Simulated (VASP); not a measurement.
OSZICAR of a VASP run on In$_{31}$P$_{32}$:

OSZICAR:
```
...
RMM:  10    -0.250211798456E+03   -0.70802E-06   -0.25980E-05   431   0.785E-03
   6 F= -.25021180E+03 E0= -.25019282E+03  d E =-.358615E-01  mag=     3.0000
       N       E                     dE             d eps       ncg     rms          rms(c)
DAV:   1    -0.250221806878E+03   -0.10009E-01   -0.51976E-01   736   0.102E+00    0.269E-01
RMM:   2    -0.250224354575E+03   -0.25477E-02   -0.28091E-02   640   0.307E-01    0.723E-02
RMM:   3    -0.250224954764E+03   -0.60019E-03   -0.57222E-03   662   0.144E-01    0.868E-02
RMM:   4    -0.250225008480E+03   -0.53716E-04   -0.96316E-04   694   0.614E-02    0.823E-02
RMM:   5    -0.250224951299E+03    0.57181E-04   -0.17768E-04   601   0.274E-02    0.592E-02
RMM:   6    -0.250224927362E+03    0.23937E-04   -0.14920E-04   574   0.181E-02    0.289E-02
RMM:   7    -0.250224931767E+03   -0.44053E-05   -0.64905E-05   514   0.116E-02
   7 F= -.25022493E+03 E0= -.25020597E+03  d E =-.131333E-01  mag=     3.0000
       N       E                     dE             d eps       ncg     rms          rms(c)
DAV:   1    -0.250222896205E+03    0.20312E-02   -0.46547E+00   640   0.307E+00    0.899E-01
RMM:   2    -0.250246112884E+03   -0.23217E-01   -0.25850E-01   640   0.926E-01    0.228E-01
RMM:   3    -0.250251889744E+03   -0.57769E-02   -0.54634E-02   668   0.438E-01    0.282E-01
RMM:   4    -0.250252291658E+03   -0.40191E-03   -0.83980E-03   694   0.183E-01    0.277E-01
RMM:   5    -0.250251847244E+03    0.44441E-03   -0.14079E-03   660   0.802E-02    0.212E-01
RMM:   6    -0.250251578575E+03    0.26867E-03   -0.13003E-03   647   0.537E-02    0.997E-02
RMM:   7    -0.250251635806E+03   -0.57232E-04   -0.91583E-04   663   0.396E-02    0.460E-02
RMM:   8    -0.250251613029E+03    0.22777E-04   -0.12692E-04   569   0.201E-02    0.318E-02
RMM:   9    -0.250251598643E+03    0.14385E-04   -0.57042E-05   471   0.116E-02    0.203E-02
RMM:  10    -0.250251592013E+03    0.66300E-05   -0.34467E-05   442   0.790E-03
   8 F= -.25025159E+03 E0= -.25023272E+03  d E =-.397936E-01  mag=     3.0000
       N       E                     dE             d eps       ncg     rms          rms(c)
DAV:   1    -0.250115655273E+03    0.13594E+00   -0.18530E+01   640   0.621E+00    0.221E+00
RMM:   2    -0.250211484493E+03   -0.95829E-01   -0.10785E+00   640   0.187E+00    0.467E-01
RMM:   3    -0.250235943570E+03   -0.24459E-01   -0.23338E-01   675   0.888E-01    0.663E-01
RMM:   4    -0.250236997816E+03   -0.10542E-02   -0.31617E-02   683   0.366E-01    0.682E-01
RMM:   5    -0.250235222005E+03    0.17758E-02   -0.64277E-03   664   0.169E-01    0.543E-01
RMM:   6    -0.250234359302E+03    0.86270E-03   -0.32863E-03   641   0.972E-02    0.290E-01
RMM:   7    -0.250234425118E+03   -0.65816E-04   -0.69425E-03   679   0.950E-02    0.153E-01
RMM:   8    -0.250234387883E+03    0.37235E-04   -0.61924E-04   653   0.455E-02    0.108E-01
RMM:   9    -0.250234213303E+03    0.17458E-03   -0.34262E-04   632   0.267E-02    0.335E-02
RMM:  10    -0.250234201686E+03    0.11617E-04   -0.28863E-04   630   0.207E-02    0.179E-02
RMM:  11    -0.250234204301E+03   -0.26144E-05   -0.30331E-05   439   0.107E-02
   9 F= -.25023420E+03 E0= -.25021559E+03  d E =-.224058E-01  mag=     3.0000
       N       E                     dE             d eps       ncg     rms          rms(c)
DAV:   1    -0.250206089736E+03    0.28112E-01   -0.85793E+00   640   0.414E+00    0.114E+00
RMM:   2    -0.250247431782E+03   -0.41342E-01   -0.46245E-01   640   0.125E+00    0.274E-01
RMM:   3    -0.250257545064E+03   -0.10113E-01   -0.95464E-02   660   0.591E-01    0.368E-01
RMM:   4    -0.250258401058E+03   -0.85599E-03   -0.15439E-02   705   0.248E-01    0.336E-01
RMM:   5    -0.250257413547E+03    0.98751E-03   -0.27111E-03   644   0.109E-01    0.226E-01
RMM:   6    -0.250257278863E+03    0.13468E-03   -0.56807E-03   665   0.947E-02    0.716E-02
RMM:   7    -0.250257270171E+03    0.86923E-05   -0.37822E-04   640   0.417E-02    0.494E-02
RMM:   8    -0.250257217891E+03    0.52280E-04   -0.25204E-04   628   0.241E-02    0.277E-02
RMM:   9    -0.250257217238E+03    0.65325E-06   -0.11777E-04   541   0.149E-02    0.133E-02
RMM:  10    -0.250257217927E+03   -0.68924E-06   -0.21962E-05   426   0.791E-03
  10 F= -.25025722E+03 E0= -.25023842E+03  d E =-.454195E-01  mag=     3.0000
       N       E                     dE             d eps       ncg     rms          rms(c)
DAV:   1    -0.250264350936E+03   -0.71337E-02   -0.12089E+00   672   0.170E+00    0.529E-01
RMM:   2    -0.250270649741E+03   -0.62988E-02   -0.74831E-02   640   0.532E-01    0.135E-01
RMM:   3    -0.250272159672E+03   -0.15099E-02   -0.15620E-02   675   0.250E-01    0.140E-01
RMM:   4    -0.250272236072E+03   -0.76400E-04   -0.23890E-03   688   0.106E-01    0.123E-01
RMM:   5    -0.250272094341E+03    0.14173E-03   -0.54321E-04   645   0.502E-02    0.772E-02
RMM:   6    -0.250272061649E+03    0.32692E-04   -0.36274E-04   639   0.323E-02    0.425E-02
RMM:   7    -0.250272074333E+03   -0.12684E-04   -0.14641E-04   607   0.195E-02    0.199E-02
RMM:   8    -0.250272068920E+03    0.54131E-05   -0.42717E-05   461   0.108E-02
  11 F= -.25027207E+03 E0= -.25025320E+03  d E =-.148510E-01  mag=     3.0000
       N       E                     dE             d eps       ncg     rms          rms(c)
DAV:   1    -0.250271872497E+03    0.20184E-03   -0.32723E-01   704   0.882E-01    0.274E-01
RMM:   2    -0.250273578766E+03   -0.17063E-02   -0.20514E-02   640   0.277E-01    0.701E-02
RMM:   3    -0.250274003418E+03   -0.42465E-03   -0.43345E-03   675   0.131E-01    0.740E-02
RMM:   4    -0.250274022708E+03   -0.19290E-04   -0.65031E-04   687   0.555E-02    0.638E-02
RMM:   5    -0.250273988146E+03    0.34562E-04   -0.14950E-04   622   0.262E-02    0.426E-02
RMM:   6    -0.250273977249E+03    0.10897E-04   -0.97391E-05   565   0.166E-02    0.252E-02
RMM:   7    -0.250273980057E+03   -0.28079E-05   -0.50070E-05   483   0.107E-02
  12 F= -.25027398E+03 E0= -.25025512E+03  d E =-.167621E-01  mag=     3.0000
       N       E                     dE             d eps       ncg     rms          rms(c)
DAV:   1    -0.250275677070E+03   -0.16998E-02   -0.44500E-01   640   0.112E+00    0.366E-01
RMM:   2    -0.250278188895E+03   -0.25118E-02   -0.29957E-02   640   0.354E-01    0.840E-02
RMM:   3    -0.250278718934E+03   -0.53004E-03   -0.57170E-03   656   0.166E-01    0.790E-02
RMM:   4    -0.250278760117E+03   -0.41183E-04   -0.10451E-03   705   0.741E-02    0.748E-02
RMM:   5    -0.250278710164E+03    0.49953E-04   -0.21733E-04   646   0.331E-02    0.449E-02
RMM:   6    -0.250278700428E+03    0.97362E-05   -0.11203E-04   614   0.195E-02    0.308E-02
RMM:   7    -0.250278702760E+03   -0.23323E-05   -0.54311E-05   521   0.118E-02
  13 F= -.25027870E+03 E0= -.25025983E+03  d E =-.472270E-02  mag=     3.0000
       N       E                     dE             d eps       ncg     rms          rms(c)
DAV:   1    -0.250278574669E+03    0.12576E-03   -0.24430E-02   752   0.264E-01    0.888E-02
RMM:   2    -0.250278712075E+03   -0.13741E-03   -0.17099E-03   640   0.841E-02    0.216E-02
RMM:   3    -0.250278745913E+03   -0.33838E-04   -0.35842E-04   672   0.404E-02    0.209E-02
RMM:   4    -0.250278747921E+03   -0.20075E-05   -0.56119E-05   560   0.175E-02
  14 F= -.25027875E+03 E0= -.25025987E+03  d E =-.476786E-02  mag=     3.0000
       N       E                     dE             d eps       ncg     rms          rms(c)
DAV:   1    -0.250278744025E+03    0.18884E-05   -0.43687E-03   728   0.112E-01    0.419E-02
RMM:   2    -0.250278770308E+03   -0.26284E-04   -0.31630E-04   640   0.357E-02    0.105E-02
RMM:   3    -0.250278777019E+03   -0.67107E-05   -0.63437E-05   568   0.169E-02    0.481E-03
RMM:   4    -0.250278777348E+03   -0.32834E-06   -0.86762E-06   359   0.710E-03
  15 F= -.25027878E+03 E0= -.25025989E+03  d E =-.479729E-02  mag=     3.0000
       N       E                     dE             d eps       ncg     rms          rms(c)
DAV:   1    -0.250279856459E+03   -0.10794E-02   -0.80241E-02   656   0.496E-01    0.162E-01
RMM:   2    -0.250280321399E+03   -0.46494E-03   -0.56971E-03   640   0.157E-01    0.370E-02
RMM:   3    -0.250280441687E+03   -0.12029E-03   -0.12563E-03   691   0.748E-02    0.395E-02
RMM:   4    -0.250280442570E+03   -0.88305E-06   -0.16489E-04   662   0.307E-02    0.330E-02
RMM:   5    -0.250280431028E+03    0.11542E-04   -0.54106E-05   590   0.160E-02    0.182E-02
RMM:   6    -0.250280429743E+03    0.12850E-05   -0.26766E-05   418   0.945E-03
  16 F= -.25028043E+03 E0= -.25026157E+03  d E =-.165240E-02  mag=     3.0000
       N       E                     dE             d eps       ncg     rms          rms(c)
DAV:   1    -0.250280515968E+03   -0.84940E-04   -0.36376E-02   720   0.334E-01    0.111E-01
RMM:   2    -0.250280724265E+03   -0.20830E-03   -0.26226E-03   640   0.106E-01    0.264E-02
RMM:   3    -0.250280783681E+03   -0.59415E-04   -0.61746E-04   705   0.513E-02    0.282E-02
RMM:   4    -0.250280783162E+03    0.51935E-06   -0.69704E-05   579   0.204E-02
  17 F= -.25028078E+03 E0= -.25026195E+03  d E =-.200581E-02  mag=     3.0000
       N       E                     dE             d eps       ncg     rms          rms(c)
DAV:   1    -0.250281126265E+03   -0.34258E-03   -0.80158E-02   672   0.496E-01    0.159E-01
RMM:   2    -0.250281576059E+03   -0.44979E-03   -0.55105E-03   640   0.155E-01    0.385E-02
RMM:   3    -0.250281688531E+03   -0.11247E-03   -0.12038E-03   682   0.744E-02    0.419E-02
RMM:   4    -0.250281692637E+03   -0.41062E-05   -0.17740E-04   671   0.315E-02    0.355E-02
RMM:   5    -0.250281681782E+03    0.10855E-04   -0.55514E-05   599   0.162E-02    0.192E-02
RMM:   6    -0.250281681506E+03    0.27668E-06   -0.34155E-05   451   0.103E-02
  18 F= -.25028168E+03 E0= -.25026279E+03  d E =-.898344E-03  mag=     3.0000
```

### Question
Which electronic solver shows in the log?

### Answer
Each ionic step opens with blocked Davidson (DAV) and goes on with RMM-DIIS (RMM). The INCAR had ALGO = Fast, which combines the two in this way.

### Question
How was spin treated?

### Answer
Collinear spin (ISPIN = 2): the summary line carries one mag value, 3.00 μB in the cell.

### Question
Can the final energy be trusted as converged?

### Answer
Self-consistency was reached. It stopped with EDIFF = 1E-5, NELM = 100, NSW = 60 and EDIFFG = -0.03 after 18 ionic steps (PBE GGA, plane waves, VASP's PBE PAW potentials (set 64)). The cell is charged, with a uniform compensating background. The supercell is sampled at Γ alone, which is coarse: total energies, pressure and levels can be off, energies of defects by several tenths of an eV.

The cell is a supercell with a defect, built from InP (zinc blende): vac_In, charge -2. The total moment is imposed (NUPDOWN), so this need not be the lowest spin state.
